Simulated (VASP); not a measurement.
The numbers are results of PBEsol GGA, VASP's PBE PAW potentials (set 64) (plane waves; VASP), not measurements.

VASP input:

INCAR:
```
! general
SYSTEM  = NbIr3
PREC    = Accurate
ENCUT   = 400
LREAL   = .FALSE.
LASPH   = .TRUE.

! electronic loop
EDIFF   = 1E-6   ! SCF stop (eV)
NELM    = 100   ! most electronic steps
ALGO    = Normal   ! blocked Davidson
LMAXMIX = 6   ! l cut-off of mixed one-centre charges

! smearing
ISMEAR  = 1   ! Methfessel-Paxton
SIGMA   = 0.1

! functional
GGA     = PS   ! PBEsol

! ions
IBRION  = 2   ! conjugate gradients
NSW     = 60
ISIF    = 3   ! ions, shape and volume
EDIFFG  = -0.02   ! ionic stop

! output
LWAVE   = .FALSE.
LCHARG  = .FALSE.
```

**KPOINTS**
```
kpoints
0
G
7 7 7
0 0 0
```

### POSCAR
```
NbIr3
1.0
  3.8837019628   0.0000000000   0.0000000000
  0.0000000000   3.8837019628   0.0000000000
  0.0000000000   0.0000000000   3.8837019628
Nb Ir
1 3
direct
  0.0000000000   0.0000000000   0.0000000000
  0.5000000000   0.5000000000   0.0000000000
  0.0000000000   0.5000000000   0.5000000000
  0.5000000000   0.0000000000   0.5000000000
```

POTCAR, in this order: Nb_sv Ir (PBE.64 set). Program: vasp_std.

Output of the run:

**OSZICAR**
```
       N       E                     dE             d eps       ncg     rms          rms(c)
DAV:   1     0.400808355126E+03    0.40081E+03   -0.16899E+04   960   0.140E+03
DAV:   2    -0.189484253856E+02   -0.41976E+03   -0.41241E+03   984   0.507E+02
DAV:   3    -0.444500984212E+02   -0.25502E+02   -0.24808E+02  1512   0.115E+02
DAV:   4    -0.455575178505E+02   -0.11074E+01   -0.11034E+01  1528   0.255E+01
DAV:   5    -0.455951261055E+02   -0.37608E-01   -0.37589E-01  1512   0.426E+00    0.251E+01
DAV:   6    -0.433976641208E+02    0.21975E+01   -0.41809E+00  1320   0.199E+01    0.872E+00
DAV:   7    -0.430053924078E+02    0.39227E+00   -0.19824E+00  1616   0.107E+01    0.256E+00
DAV:   8    -0.429729543250E+02    0.32438E-01   -0.14775E-01  1464   0.340E+00    0.167E+00
DAV:   9    -0.429598322304E+02    0.13122E-01   -0.22206E-02  1400   0.136E+00    0.390E-01
DAV:  10    -0.429593740513E+02    0.45818E-03   -0.19456E-03  1560   0.354E-01    0.416E-02
DAV:  11    -0.429593867294E+02   -0.12678E-04   -0.49053E-05  1264   0.658E-02    0.288E-02
DAV:  12    -0.429593983613E+02   -0.11632E-04   -0.26303E-05  1656   0.392E-02    0.970E-03
DAV:  13    -0.429593974513E+02    0.91000E-06   -0.67995E-06  1224   0.212E-02
   1 F= -.42959397E+02 E0= -.42959373E+02  d E =-.429594E+02
       N       E                     dE             d eps       ncg     rms          rms(c)
DAV:   1    -0.429656496630E+02   -0.62513E-02   -0.29051E-01   976   0.631E+00    0.769E-01
DAV:   2    -0.429598853342E+02    0.57643E-02   -0.26902E-02  1248   0.178E+00    0.317E-01
DAV:   3    -0.429585044564E+02    0.13809E-02   -0.91845E-03  1672   0.710E-01    0.136E-01
DAV:   4    -0.429581527055E+02    0.35175E-03   -0.31100E-03  1592   0.422E-01    0.871E-02
DAV:   5    -0.429582013901E+02   -0.48685E-04   -0.15063E-04  1344   0.102E-01    0.437E-02
DAV:   6    -0.429582594760E+02   -0.58086E-04   -0.14575E-04  1664   0.563E-02    0.286E-02
DAV:   7    -0.429582687255E+02   -0.92495E-05   -0.15334E-05  1360   0.257E-02    0.919E-03
DAV:   8    -0.429582700883E+02   -0.13628E-05   -0.16482E-06   896   0.102E-02    0.504E-03
DAV:   9    -0.429582702982E+02   -0.20984E-06   -0.30472E-07   576   0.527E-03
   2 F= -.42958270E+02 E0= -.42958235E+02  d E =0.112715E-02
       N       E                     dE             d eps       ncg     rms          rms(c)
DAV:   1    -0.429640489509E+02   -0.57789E-02   -0.18036E-01   976   0.498E+00    0.589E-01
DAV:   2    -0.429605190834E+02    0.35299E-02   -0.16827E-02  1240   0.140E+00    0.257E-01
DAV:   3    -0.429596563619E+02    0.86272E-03   -0.57803E-03  1696   0.564E-01    0.108E-01
DAV:   4    -0.429594284709E+02    0.22789E-03   -0.19212E-03  1616   0.332E-01    0.700E-02
DAV:   5    -0.429594520863E+02   -0.23615E-04   -0.87625E-05  1336   0.820E-02    0.349E-02
DAV:   6    -0.429594787772E+02   -0.26691E-04   -0.86511E-05  1656   0.432E-02    0.226E-02
DAV:   7    -0.429594807698E+02   -0.19926E-05   -0.88133E-06  1264   0.197E-02    0.691E-03
DAV:   8    -0.429594805394E+02    0.23034E-06   -0.74206E-07   592   0.833E-03
   3 F= -.42959481E+02 E0= -.42959454E+02  d E =-.830881E-04
```

**OUTCAR**
```
------------------------ aborting loop because EDIFF is reached ----------------------------------------
  FORCE on cell =-STRESS in cart. coord.  units (eV):
  Direction    XX          YY          ZZ          XY          YZ          ZX
  --------------------------------------------------------------------------------------
  Total        0.0063756      0.0063756      0.0063756     -0.0000000     -0.0000000     -0.0000000
  in kB        0.1745803      0.1745803      0.1745803     -0.0000000     -0.0000000     -0.0000000
  external PRESSURE =       0.1745803 kB  Pullay stress =       0.0000000 kB
  volume of cell :       58.51
      direct lattice vectors                 reciprocal lattice vectors
     3.882200446 -0.000000000 -0.000000000     0.257585875 -0.000000000 -0.000000000
     0.000000000  3.882200446 -0.000000000     0.000000000  0.257585875  0.000000000
     0.000000000 -0.000000000  3.882200446     0.000000000  0.000000000  0.257585875
  FREE ENERGIE OF THE ION-ELECTRON SYSTEM (eV)
  ---------------------------------------------------
  free  energy   TOTEN  =       -42.9594805394 eV

  energy  without entropy=      -42.9593997914  energy(sigma->0) =      -42.95945362

 reached required accuracy - stopping structural energy minimisation
```
(Selected blocks of OUTCAR.)

**CONTCAR**
```
NbIr3
   1.00000000000000
     3.8822004460239441   -0.0000000000000000   -0.0000000000000000
     0.0000000000000000    3.8822004460239441   -0.0000000000000000
     0.0000000000000000   -0.0000000000000000    3.8822004460239441
  Nb              Ir
     1     3
Direct
     0.0000000000000000    0.0000000000000000    0.0000000000000000
     0.5000000000000000    0.5000000000000000    0.0000000000000000
     0.0000000000000000    0.5000000000000000    0.5000000000000000
     0.5000000000000000    0.0000000000000000    0.5000000000000000
```

The structure comes from a computed database's NbIr3 entry (Pm-3m); how it stands against other phases isn't given here. This run relaxes it. Symmetry was kept, so distortions that lower it aren't found. The start is the result of an earlier pass.
